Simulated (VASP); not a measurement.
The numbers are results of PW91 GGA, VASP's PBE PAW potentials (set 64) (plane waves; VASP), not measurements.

VASP ran on this input.

INCAR:
```
! general
SYSTEM  = MnAs
PREC    = Accurate
ENCUT   = 520
LREAL   = F
LASPH   = T

! electronic loop
EDIFF   = 1E-7
NELM    = 100
ALGO    = Normal
LMAXMIX = 4

! smearing
ISMEAR  = 1
SIGMA   = 0.1

! functional
GGA     = 91

! spin
ISPIN   = 2
MAGMOM  = 2.8 2.8 -0.1 -0.1

! ions
IBRION  = 2
NSW     = 30
ISIF    = 4
EDIFFG  = -0.01

! output
LWAVE   = F
LCHARG  = F
LORBIT  = 10
```

### KPOINTS
```
Automatic mesh
0
Gamma
10 10 6
0 0 0
```

### POSCAR
```
MnAs
1
    1.7860223825    -3.0934810475     0.0000000000
    1.7860223825     3.0934810475     0.0000000000
    0.0000000000     0.0000000000     5.3742800439
Mn As
2 2
Direct
  0.0000000000   0.0000000000   0.5000000000
  0.0000000000   0.0000000000   1.0000000000
  0.3333330000   0.6666670000   0.2500000000
  0.6666670000   0.3333330000   0.7500000000
```

POTCAR, in this order: Mn_pv As (PBE.64 set). Program: vasp_std.

Output of the run:

OSZICAR:
```
       N       E                     dE             d eps       ncg     rms          rms(c)
DAV:   1     0.350913718543E+03    0.35091E+03   -0.19735E+04  5800   0.158E+03
DAV:   2    -0.101063091878E+02   -0.36102E+03   -0.34901E+03  5630   0.443E+02
DAV:   3    -0.301128240249E+02   -0.20007E+02   -0.19383E+02  6531   0.111E+02
DAV:   4    -0.305311975963E+02   -0.41837E+00   -0.41694E+00  6016   0.156E+01
DAV:   5    -0.305368521722E+02   -0.56546E-02   -0.56521E-02  6525   0.205E+00    0.187E+01
DAV:   6    -0.313944387836E+02   -0.85759E+00   -0.37685E+01  5879   0.641E+01    0.193E+01
DAV:   7    -0.279884690698E+02    0.34060E+01   -0.15531E+01  5713   0.443E+01    0.519E+00
DAV:   8    -0.280175099978E+02   -0.29041E-01   -0.90828E-01  5731   0.519E+00    0.270E+00
DAV:   9    -0.280008720913E+02    0.16638E-01   -0.10053E-01  5938   0.304E+00    0.820E-01
DAV:  10    -0.280019741825E+02   -0.11021E-02   -0.96820E-03  5824   0.678E-01    0.367E-01
DAV:  11    -0.280019126207E+02    0.61562E-04   -0.13341E-03  6234   0.336E-01    0.123E-01
DAV:  12    -0.280019240866E+02   -0.11466E-04   -0.24958E-04  6606   0.145E-01    0.339E-02
DAV:  13    -0.280019214153E+02    0.26713E-05   -0.29567E-05  5728   0.363E-02    0.158E-02
DAV:  14    -0.280019224965E+02   -0.10812E-05   -0.28280E-06  6314   0.136E-02    0.677E-03
DAV:  15    -0.280019218637E+02    0.63281E-06   -0.72705E-07  5890   0.697E-03    0.211E-03
DAV:  16    -0.280019212949E+02    0.56885E-06   -0.17127E-07  3993   0.284E-03    0.103E-03
DAV:  17    -0.280019212170E+02    0.77887E-07   -0.21725E-08  2854   0.119E-03
   1 F= -.28001921E+02 E0= -.28002269E+02  d E =-.280019E+02  mag=     4.8046
       N       E                     dE             d eps       ncg     rms          rms(c)
DAV:   1    -0.280024242397E+02   -0.50294E-03   -0.12661E-02  5694   0.879E-01    0.160E-01
DAV:   2    -0.280020985932E+02    0.32565E-03   -0.61394E-04  6266   0.261E-01    0.853E-02
DAV:   3    -0.280020539968E+02    0.44596E-04   -0.31107E-04  5967   0.198E-01    0.657E-02
DAV:   4    -0.280020160372E+02    0.37960E-04   -0.10888E-04  5988   0.112E-01    0.167E-02
DAV:   5    -0.280020154223E+02    0.61486E-06   -0.61923E-06  5730   0.189E-02    0.766E-03
DAV:   6    -0.280020159986E+02   -0.57630E-06   -0.58051E-07  6188   0.758E-03    0.350E-03
DAV:   7    -0.280020167399E+02   -0.74128E-06   -0.13883E-07  3712   0.368E-03    0.167E-03
DAV:   8    -0.280020167773E+02   -0.37428E-07   -0.24075E-08  2824   0.172E-03
   2 F= -.28002017E+02 E0= -.28002353E+02  d E =-.955603E-04  mag=     4.8045
       N       E                     dE             d eps       ncg     rms          rms(c)
DAV:   1    -0.280023901391E+02   -0.37340E-03   -0.11900E-02  5696   0.852E-01    0.155E-01
DAV:   2    -0.280020838053E+02    0.30633E-03   -0.57620E-04  6268   0.253E-01    0.828E-02
DAV:   3    -0.280020423175E+02    0.41488E-04   -0.29346E-04  5965   0.193E-01    0.639E-02
DAV:   4    -0.280020064433E+02    0.35874E-04   -0.10280E-04  5980   0.109E-01    0.163E-02
DAV:   5    -0.280020058361E+02    0.60717E-06   -0.58536E-06  5732   0.184E-02    0.754E-03
DAV:   6    -0.280020064152E+02   -0.57914E-06   -0.54983E-07  6166   0.737E-03    0.345E-03
DAV:   7    -0.280020071444E+02   -0.72914E-06   -0.13115E-07  3552   0.358E-03    0.163E-03
DAV:   8    -0.280020071778E+02   -0.33380E-07   -0.23883E-08  2823   0.170E-03
   3 F= -.28002007E+02 E0= -.28002330E+02  d E =-.859608E-04  mag=     4.8043
```

File OUTCAR:
```
------------------------ aborting loop because EDIFF is reached ----------------------------------------
  FORCE on cell =-STRESS in cart. coord.  units (eV):
  Direction    XX          YY          ZZ          XY          YZ          ZX
  --------------------------------------------------------------------------------------
  Total        1.9573254      1.9573247      1.9431720      0.0000000      0.0000000      0.0000000
  in kB       52.8066922     52.8066749     52.4248486      0.0000000      0.0000000      0.0000000
  external PRESSURE =      52.6794052 kB  Pullay stress =       0.0000000 kB
  volume of cell :       59.39
      direct lattice vectors                 reciprocal lattice vectors
     1.787762623 -3.096495189 -0.000000000     0.279679189 -0.161472881 -0.000000000
     1.787762623  3.096495189  0.000000000     0.279679189  0.161472881  0.000000000
     0.000000000 -0.000000000  5.363822367     0.000000000 -0.000000000  0.186434213
 POSITION                                       TOTAL-FORCE (eV/Angst)
 -----------------------------------------------------------------------------------
      0.00000     -0.00000      2.68191        -0.000000     -0.000000     -0.000000
      0.00000     -0.00000      0.00000        -0.000000     -0.000000     -0.000000
      1.78776      1.03217      1.34096         0.000000     -0.000000     -0.000000
      1.78776     -1.03217      4.02287        -0.000000      0.000000      0.000000
 -----------------------------------------------------------------------------------
    total drift:                                0.000000      0.000000      0.000000
  FREE ENERGIE OF THE ION-ELECTRON SYSTEM (eV)
  ---------------------------------------------------
  free  energy   TOTEN  =       -28.0020071778 eV

  energy  without entropy=      -28.0029744022  energy(sigma->0) =      -28.00232959

 total charge

# of ion       s       p       d       tot
------------------------------------------
    1        0.307   6.299   5.206  11.812
    2        0.307   6.299   5.206  11.812
    3        1.213   1.567   0.077   2.857
    4        1.213   1.567   0.077   2.857
--------------------------------------------------
tot          3.039  15.732  10.568  29.339

 magnetization (x)

# of ion       s       p       d       tot
------------------------------------------
    1        0.024   0.021   2.390   2.435
    2        0.024   0.021   2.390   2.435
    3       -0.003  -0.085   0.006  -0.082
    4       -0.003  -0.085   0.006  -0.082
--------------------------------------------------
tot          0.043  -0.130   4.792   4.706

 reached required accuracy - stopping structural energy minimisation
```
(Selected blocks of OUTCAR.)

**CONTCAR**
```
MnAs
   1.00000000000000
     1.7877626232652593   -3.0964951889042136   -0.0000000000000000
     1.7877626232652593    3.0964951889042136    0.0000000000000000
     0.0000000000000000   -0.0000000000000000    5.3638223671741621
  Mn              As
     2     2
Direct
     0.0000000000000000    0.0000000000000000    0.5000000000000000
     0.0000000000000000    0.0000000000000000    0.0000000000000000
     0.3333330000000032    0.6666669999999968    0.2500000000000000
     0.6666669999999968    0.3333330000000032    0.7500000000000000
```

**OUTCAR**
```
 val. band max:        8.1342370411   @ k =   0.4000   0.0000   0.3333

 cond. band min:       8.1554414692   @ k =   0.2000   0.2000   0.5000


 Fermi energy:         8.1352608164

 spin component 1

 k-point     1 :       0.0000    0.0000    0.0000
  band No.  band energies     occupation
      1     -41.1266      1.00000
      2     -41.1266      1.00000
      3     -41.1071      1.00000
      4     -41.1071      1.00000
      5     -41.0228      1.00000
      6     -40.8343      1.00000
      7      -5.8692      1.00000
      8      -2.6859      1.00000
      9       1.1522      1.00000
     10       3.7515      1.00000
     11       3.7515      1.00000
     12       4.7425      1.00000
     13       5.4274      1.00000
     14       5.4274      1.00000
     15       5.7837      1.00000
     16       5.7837      1.00000
     17       6.9235      1.00000
     18       6.9235      1.00000
     19       8.6049     -0.00000
     20       8.8920     -0.00000
     21       8.8921     -0.00000
     22      10.1713      0.00000
     23      11.8476      0.00000
     24      11.8476      0.00000
     25      12.2736      0.00000

 k-point     2 :       0.1000    0.0000    0.0000
  band No.  band energies     occupation
      1     -41.1279      1.00000
      2     -41.1270      1.00000
      3     -41.1082      1.00000
      4     -41.1074      1.00000
      5     -41.0225      1.00000
      6     -40.8342      1.00000
      7      -5.7314      1.00000
      8      -2.6717      1.00000
      9       1.3136      1.00000
     10       3.7104      1.00000
     11       3.7904      1.00000
     12       4.7012      1.00000
     13       5.2702      1.00000
     14       5.3485      1.00000
     15       5.6211      1.00000
     16       5.8415      1.00000
     17       6.8640      1.00000
     18       6.9186      1.00000
     19       8.2487     -0.03404
     20       8.5668     -0.00000
     21       8.7157     -0.00000
...
```

The compound is MnAs in the NiAs type structure. This cell is one point of a volume scan, at 0.94 of the reference volume. Symmetry was kept, so distortions that lower it aren't found.
